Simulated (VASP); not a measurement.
Level of theory: PBE GGA, VASP's PBE PAW potentials (set 64) (plane waves; VASP).

Input for VASP

INCAR:
```
ALGO  =  Normal
DIPOL  =  0.5 0.5 0.5
EDIFF  =  1E-6
ENCUT  =  400
GGA  =  PE
IDIPOL  =  3
ISMEAR  =  1
LASPH  =  .TRUE.
LCHARG  =  .FALSE.
LDIPOL  =  .TRUE.
LMAXMIX  =  4
LORBIT  =  11
LREAL  =  Auto
LVHAR  =  .TRUE.
LWAVE  =  .FALSE.
NELM  =  100
NELMIN  =  4
PREC  =  Normal
SIGMA  =  0.1
SYSTEM  =  Rh(210) slab
```

**KPOINTS**
```
Automatic mesh
0
Gamma
8 8 1
0 0 0
```

**POSCAR**
```
Rh(210) slab
1
    4.6904837605     0.0000000000     0.0000000000
    3.1269888377     3.4960802843     0.0000000000
    0.0000000000     0.0000000000    30.5319886853
Rh
18
Direct
  0.4494031672   0.4494031672   0.2648321458
  0.7512064293   0.7512064293   0.2900731227
  0.0505880832   0.0505880832   0.3157549682
  0.3495687506   0.3495687506   0.3447202172
  0.6484147162   0.6484147162   0.3734642482
  0.9496817657   0.9496817657   0.4017274486
  0.2503806341   0.2503806341   0.4298021024
  0.5506145333   0.5506145333   0.4577927683
  0.8508844345   0.8508844345   0.4856991287
  0.1491155655   0.1491155655   0.5143008713
  0.4493854667   0.4493854667   0.5422072317
  0.7496193659   0.7496193659   0.5701978976
  0.0503182343   0.0503182343   0.5982725514
  0.3515852838   0.3515852838   0.6265357518
  0.6504312494   0.6504312494   0.6552797828
  0.9494119168   0.9494119168   0.6842450318
  0.2487935707   0.2487935707   0.7099268773
  0.5505968328   0.5505968328   0.7351678542
```

POTCAR, in this order: Rh_pv (PBE.64 set). Program: vasp_std. Read from the step before: WAVECAR.

The run wrote:

OSZICAR:
```
       N       E                     dE             d eps       ncg     rms          rms(c)
DAV:   1    -0.125461887150E+03   -0.12546E+03   -0.31293E-02  8672   0.126E+00    0.200E+00
DAV:   2    -0.131896553726E+03   -0.64347E+01   -0.55813E+00  8696   0.181E+01    0.242E+01
DAV:   3    -0.125420201749E+03    0.64764E+01   -0.42799E+00  8794   0.135E+01    0.137E+00
DAV:   4    -0.125430401833E+03   -0.10200E-01   -0.17645E-01  7272   0.171E+00    0.862E-01
DAV:   5    -0.125426965805E+03    0.34360E-02   -0.14790E-02  7148   0.944E-01    0.390E-01
DAV:   6    -0.125425786433E+03    0.11794E-02   -0.30430E-03  7120   0.458E-01    0.179E-01
DAV:   7    -0.125425635940E+03    0.15049E-03   -0.63930E-04  7284   0.166E-01    0.799E-02
DAV:   8    -0.125425673395E+03   -0.37455E-04   -0.37069E-04  7126   0.160E-01    0.995E-02
DAV:   9    -0.125425622612E+03    0.50783E-04   -0.12763E-04  7134   0.100E-01    0.702E-02
DAV:  10    -0.125425616810E+03    0.58024E-05   -0.28179E-05  7124   0.363E-02    0.534E-02
DAV:  11    -0.125425602390E+03    0.14420E-04   -0.29920E-05  6972   0.379E-02    0.208E-02
DAV:  12    -0.125425600523E+03    0.18671E-05   -0.83643E-06  6098   0.194E-02    0.104E-02
DAV:  13    -0.125425599956E+03    0.56709E-06   -0.21979E-06  4258   0.114E-02
   1 F= -.12542560E+03 E0= -.12542623E+03  d E =0.187920E-02
```

OUTCAR:
```
------------------------ aborting loop because EDIFF is reached ----------------------------------------
  FORCE on cell =-STRESS in cart. coord.  units (eV):
  Direction    XX          YY          ZZ          XY          YZ          ZX
  --------------------------------------------------------------------------------------
  Total       -8.3790689     -7.9438941     -5.2764802     -0.2432696      0.0277187      0.0619829
  in kB      -26.8134204    -25.4208403    -16.8849885     -0.7784745      0.0887013      0.1983481
  external PRESSURE =     -23.0397497 kB  Pullay stress =       0.0000000 kB
  volume of cell :      500.67
      direct lattice vectors                 reciprocal lattice vectors
     4.690483761  0.000000000  0.000000000     0.213197625 -0.190689727  0.000000000
     3.126988838  3.496080284  0.000000000     0.000000000  0.286034621  0.000000000
     0.000000000  0.000000000 30.531988685     0.000000000  0.000000000  0.032752534
 POSITION                                       TOTAL-FORCE (eV/Angst)
 -----------------------------------------------------------------------------------
      3.51320      1.57115      8.08585         0.023103      0.010332      0.037324
      5.87254      2.62628      8.85651        -0.084240     -0.037673      0.123182
      0.39547      0.17686      9.64063         0.156684      0.070071      0.006369
      2.73274      1.22212     10.52499        -0.089937     -0.040221      0.237234
      5.06896      2.26691     11.40261        -0.038899     -0.017396      0.034893
      7.42411      3.32016     12.26554        -0.004329     -0.001936     -0.168559
      1.95734      0.87535     13.12271        -0.012256     -0.005481     -0.065643
      4.30441      1.92499     13.97732         0.026972      0.012062     -0.074260
      6.65177      2.97476     14.82936         0.007647      0.003420     -0.072675
      1.16571      0.52132     15.70263        -0.007647     -0.003420      0.072675
      3.51306      1.57109     16.55467        -0.026972     -0.012062      0.074260
      5.86013      2.62073     17.40928         0.012256      0.005481      0.065643
      0.39336      0.17592     18.26645         0.004329      0.001936      0.168559
      2.74851      1.22917     19.12938         0.038899      0.017396     -0.034893
      5.08473      2.27396     20.00699         0.089937      0.040221     -0.237234
      7.42200      3.31922     20.89136        -0.156684     -0.070071     -0.006369
      1.94494      0.86980     21.67548         0.084240      0.037673     -0.123182
      4.30428      1.92493     22.44614        -0.023103     -0.010332     -0.037324
 -----------------------------------------------------------------------------------
    total drift:                                0.000000      0.000000      0.000000
  FREE ENERGIE OF THE ION-ELECTRON SYSTEM (eV)
  ---------------------------------------------------
  free  energy   TOTEN  =      -125.4255999557 eV

  energy  without entropy=     -125.4274791542  energy(sigma->0) =     -125.42622636

 total charge

# of ion       s       p       d       tot
------------------------------------------
    1        0.365   6.134   7.174  13.674
    2        0.393   6.225   7.067  13.685
    3        0.404   6.268   7.059  13.731
    4        0.405   6.290   7.053  13.748
    5        0.398   6.281   7.056  13.735
    6        0.399   6.284   7.050  13.733
    7        0.403   6.283   7.061  13.747
    8        0.404   6.287   7.056  13.747
    9        0.403   6.287   7.054  13.744
   10        0.403   6.287   7.054  13.744
   11        0.404   6.287   7.056  13.747
   12        0.403   6.283   7.061  13.747
   13        0.399   6.284   7.050  13.733
   14        0.398   6.281   7.056  13.735
   15        0.405   6.290   7.053  13.748
   16        0.404   6.268   7.059  13.731
   17        0.393   6.225   7.067  13.685
   18        0.365   6.134   7.174  13.674
--------------------------------------------------
tot          7.148 112.679 127.260 247.088
```
(Selected blocks of OUTCAR.)

File OUTCAR:
```
 val. band max:        3.5333861381   @ k =  -0.3750   0.2500   0.0000

 cond. band min:       3.5342811685   @ k =  -0.3750   0.1250   0.0000


 Fermi energy:         3.5341709798

 k-point     1 :       0.0000    0.0000    0.0000
  band No.  band energies     occupation
      1     -43.4188      2.00000
      2     -43.3667      2.00000
      3     -43.3260      2.00000
      4     -43.3021      2.00000
      5     -43.2992      2.00000
      6     -43.2715      2.00000
      7     -43.2652      2.00000
      8     -43.2543      2.00000
      9     -43.2514      2.00000
     10     -43.2425      2.00000
     11     -43.2397      2.00000
     12     -43.2168      2.00000
     13     -43.2089      2.00000
     14     -43.2023      2.00000
     15     -43.1916      2.00000
     16     -43.1666      2.00000
     17     -43.1604      2.00000
     18     -43.1568      2.00000
     19     -43.1074      2.00000
     20     -43.0927      2.00000
     21     -43.0658      2.00000
     22     -43.0580      2.00000
     23     -43.0457      2.00000
     24     -43.0373      2.00000
     25     -43.0321      2.00000
     26     -43.0296      2.00000
     27     -43.0280      2.00000
     28     -43.0140      2.00000
     29     -42.9881      2.00000
     30     -42.9824      2.00000
     31     -42.9745      2.00000
     32     -42.9724      2.00000
     33     -42.9274      2.00000
     34     -42.9272      2.00000
     35     -42.9225      2.00000
     36     -42.8773      2.00000
     37     -42.8764      2.00000
     38     -42.8586      2.00000
     39     -42.8402      2.00000
     40     -42.8290      2.00000
     41     -42.8212      2.00000
     42     -42.8083      2.00000
     43     -42.7648      2.00000
     44     -42.7638      2.00000
     45     -42.7413      2.00000
     46     -42.7407      2.00000
     47     -42.6161      2.00000
     48     -42.6154      2.00000
     49     -42.3546      2.00000
     50     -42.3546      2.00000
     51     -42.3403      2.00000
...
```

The run did not end as a converged relaxation.

The cell is a thin slab with vacuum, built from Rh (fcc): (210) face.
